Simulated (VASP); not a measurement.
Output of a VASP run:

File OUTCAR:
```
 ion  position               nearest neighbor table
   1  0.000  0.000  0.000-   4 2.72   5 2.72   4 2.72   5 2.72   3 2.73   6 2.73
   2  0.500  0.500  0.500-   3 2.72   6 2.72   3 2.72   6 2.72   5 2.73   4 2.73
   3  0.000  0.278  0.328-   2 2.72   2 2.72   1 2.73
   4  0.500  0.778  0.172-   1 2.72   1 2.72   2 2.73
   5  0.500  0.222  0.828-   1 2.72   1 2.72   2 2.73
   6  0.000  0.722  0.672-   2 2.72   2 2.72   1 2.73
  LATTYP: Found a simple orthorhombic cell.
 ALAT       =     4.1272514152
 B/A-ratio  =     1.5065593980
 C/A-ratio  =     1.5601350214
 Subroutine PRICEL returns:
 Original cell was already a primitive cell.
 Subroutine GETGRP returns: Found  8 space group operations
The static configuration has the point symmetry C_2h.
 The point group associated with its full space group is D_2h.
The dynamic configuration has the point symmetry C_2h.
 Subroutine INISYM returns: Found  8 space group operations
 Subroutine IBZKPT returns following result:
 Found     36 irreducible k-points:

 Following reciprocal coordinates:
            Coordinates               Weight
  0.000000  0.000000  0.000000      1.000000
  0.142857  0.000000  0.000000      2.000000
  0.285714  0.000000  0.000000      2.000000
  0.428571  0.000000  0.000000      2.000000
  0.000000  0.200000  0.000000      2.000000
  0.142857  0.200000  0.000000      4.000000
  0.285714  0.200000  0.000000      4.000000
  0.428571  0.200000  0.000000      4.000000
  0.000000  0.400000  0.000000      2.000000
  0.142857  0.400000  0.000000      4.000000
  0.285714  0.400000  0.000000      4.000000
  0.428571  0.400000  0.000000      4.000000
  0.000000  0.000000  0.200000      2.000000
  0.142857  0.000000  0.200000      4.000000
  0.285714  0.000000  0.200000      4.000000
  0.428571  0.000000  0.200000      4.000000
  0.000000  0.200000  0.200000      4.000000
  0.142857  0.200000  0.200000      8.000000
  0.285714  0.200000  0.200000      8.000000
  0.428571  0.200000  0.200000      8.000000
  0.000000  0.400000  0.200000      4.000000
  0.142857  0.400000  0.200000      8.000000
  0.285714  0.400000  0.200000      8.000000
  0.428571  0.400000  0.200000      8.000000
  0.000000  0.000000  0.400000      2.000000
  0.142857  0.000000  0.400000      4.000000
  0.285714  0.000000  0.400000      4.000000
  0.428571  0.000000  0.400000      4.000000
  0.000000  0.200000  0.400000      4.000000
  0.142857  0.200000  0.400000      8.000000
  0.285714  0.200000  0.400000      8.000000
  0.428571  0.200000  0.400000      8.000000
  0.000000  0.400000  0.400000      4.000000
  0.142857  0.400000  0.400000      8.000000
  0.285714  0.400000  0.400000      8.000000
  0.428571  0.400000  0.400000      8.000000
   k-points           NKPTS =     36   k-points in BZ     NKDIM =     36   number of bands    NBANDS=     84
   number of dos      NEDOS =   1001   number of ions     NIONS =      6
   total plane-waves  NPLWV =  49392
   dimension x,y,z NGX =    28 NGY =   42 NGZ =   42
   dimension x,y,z NGXF=    56 NGYF=   84 NGZF=   84
   ions per type =               2   4
   PREC   = accura    normal or accurate (medium, high low for compatibility)
   ISTART =      0    job   : 0-new  1-cont  2-samecut
   ICHARG =      2    charge: 1-file 2-atom 10-const
   ISPIN  =      1    spin polarized calculation?
   LNONCOLLINEAR =      F non collinear calculations
   LSORBIT =      F    spin-orbit coupling
   INIWAV =      1    electr: 0-lowe 1-rand  2-diag
   ENCUT  =  400.0 eV  29.40 Ry    5.42 a.u.   6.73 10.14 10.50*2*pi/ulx,y,z
   NELM   =    100;   NELMIN=  2; NELMDL= -5     # of ELM steps
   EDIFF  = 0.1E-06   stopping-criterion for ELM
   LREAL  =      F    real-space projection
   NLSPLINE    = F    spline interpolate recip. space projectors
   LMAXMIX     =    2 max onsite mixed and CHGCAR
   VOSKOWN=      0    Vosko Wilk Nusair interpolation
   EDIFFG = 0.1E-05   stopping-criterion for IOM
...
```

File OSZICAR:
```
       N       E                     dE             d eps       ncg     rms          rms(c)
DAV:   1     0.376829245766E+03    0.37683E+03   -0.15943E+04  6056   0.425E+02
DAV:   2    -0.334577939105E+00   -0.37716E+03   -0.35209E+03  6920   0.154E+02
DAV:   3    -0.259951424175E+02   -0.25661E+02   -0.25215E+02  8152   0.392E+01
DAV:   4    -0.269448762979E+02   -0.94973E+00   -0.94160E+00  8864   0.562E+00
DAV:   5    -0.269553397888E+02   -0.10463E-01   -0.10463E-01  7400   0.512E-01    0.642E+00
DAV:   6    -0.266012399595E+02    0.35410E+00   -0.24603E-01  7072   0.138E+00    0.398E+00
DAV:   7    -0.266005371059E+02    0.70285E-03   -0.16722E-01  7480   0.104E+00    0.171E+00
DAV:   8    -0.266166445806E+02   -0.16107E-01   -0.21667E-02  6924   0.438E-01    0.281E-01
DAV:   9    -0.266163669855E+02    0.27760E-03   -0.10752E-03  6992   0.128E-01    0.917E-02
DAV:  10    -0.266173618846E+02   -0.99490E-03   -0.67424E-04  6760   0.577E-02    0.235E-02
DAV:  11    -0.266174327535E+02   -0.70869E-04   -0.69473E-05  7544   0.246E-02    0.273E-02
DAV:  12    -0.266174413354E+02   -0.85819E-05   -0.84239E-06  6852   0.748E-03    0.699E-03
DAV:  13    -0.266174428755E+02   -0.15401E-05   -0.16970E-06  7152   0.282E-03    0.192E-03
DAV:  14    -0.266174434304E+02   -0.55490E-06   -0.41389E-07  6352   0.139E-03    0.113E-03
DAV:  15    -0.266174433995E+02    0.30921E-07   -0.32108E-08  6592   0.476E-04
   1 F= -.26617443E+02 E0= -.26617443E+02  d E =-.216740E-26
 imaginary and real dielectric function
```

File OUTCAR:
```
------------------------ aborting loop because EDIFF is reached ----------------------------------------
  FORCE on cell =-STRESS in cart. coord.  units (eV):
  Direction    XX          YY          ZZ          XY          YZ          ZX
  --------------------------------------------------------------------------------------
  Total        0.0083831     -0.0170523     -0.0461658      0.0000000      0.0000000      0.0000000
  in kB        0.0812796     -0.1653344     -0.4476102      0.0000000      0.0000000      0.0000000
  external PRESSURE =      -0.1772217 kB  Pullay stress =       0.0000000 kB
  volume of cell :      165.25
      direct lattice vectors                 reciprocal lattice vectors
     4.127251415  0.000000000  0.000000000     0.242292000  0.000000000  0.000000000
     0.000000000  6.217949407  0.000000000     0.000000000  0.160824724  0.000000000
     0.000000000  0.000000000  6.439069475     0.000000000  0.000000000  0.155301943
 POSITION                                       TOTAL-FORCE (eV/Angst)
 -----------------------------------------------------------------------------------
      0.00000      0.00000      0.00000         0.000000      0.000000     -0.000000
      2.06363      3.10897      3.21953         0.000000      0.000000     -0.000000
      0.00000      1.72586      2.11024        -0.000000      0.001216      0.009686
      2.06363      4.83484      1.10929        -0.000000      0.001216     -0.009686
      2.06363      1.38311      5.32978         0.000000     -0.001216      0.009686
      0.00000      4.49209      4.32882         0.000000     -0.001216     -0.009686
 -----------------------------------------------------------------------------------
    total drift:                                0.000000      0.000000      0.000000
  FREE ENERGIE OF THE ION-ELECTRON SYSTEM (eV)
  ---------------------------------------------------
  free  energy   TOTEN  =       -26.6174433995 eV

  energy  without entropy=      -26.6174433995  energy(sigma->0) =      -26.61744340

 plasma frequency squared (from intraband transitions) (eV^2)
  --------------------------------------------------------------------------------------
       0.000       0.000       0.000
       0.000       0.000       0.000
       0.000       0.000       0.000

 plasma frequency squared (from interband transitions, int dw w eps(2)(w)) (eV^2)
  --------------------------------------------------------------------------------------
     310.578       0.000       0.000       0.000       0.000       0.000
       0.000       0.000     310.256       0.000      -0.000      -0.000
       0.000       0.000      -0.000       0.000     310.191       0.000
```
(Selected blocks of OUTCAR.)

### POSCAR
```
CaCl2
1
    4.1272514152     0.0000000000     0.0000000000
    0.0000000000     6.2179494073    -0.0000000000
    0.0000000000     0.0000000000     6.4390694750
Ca Cl
2 4
Direct
  1.0000000000   0.0000000000   0.0000000000
  0.5000000000   0.5000000000   0.5000000000
  1.0000000000   0.2775614239   0.3277250819
  0.5000000000   0.7775614239   0.1722749181
  0.5000000000   0.2224385761   0.8277250819
  0.0000000000   0.7224385761   0.6722749181
```

Reconstruct the remaining input files.

Several could match; the one computed here: the input of the run itself, PBEsol GGA, plane waves, VASP's PBE PAW potentials (set 64).

File KPOINTS:
```
Automatic
0
G
7 5 5
0 0 0
```

INCAR:
```
NELM = 100   # most electronic steps
LOPTICS = .True.
LASPH = .True.   # aspherical one-centre terms
CSHIFT = 0.1
NEDOS = 1001   # DOS grid
ISMEAR = 0
LREAL = .False.
PREC = Accurate
ENCUT = 400   # plane-wave cut-off (eV)
GGA = PS   # PBEsol
ALGO = Normal   # blocked Davidson
SYSTEM = CaCl2
LWAVE = .False.
NBANDS = 84
EDIFF = 1E-7   # SCF stop (eV)
SIGMA = 0.01   # width (eV)
LCHARG = .False.
```

POTCAR, in this order: Ca_sv Cl (PBE.64 set). Program: vasp_std.

The compound is CaCl2 in the sg58 structure. It was relaxed first.
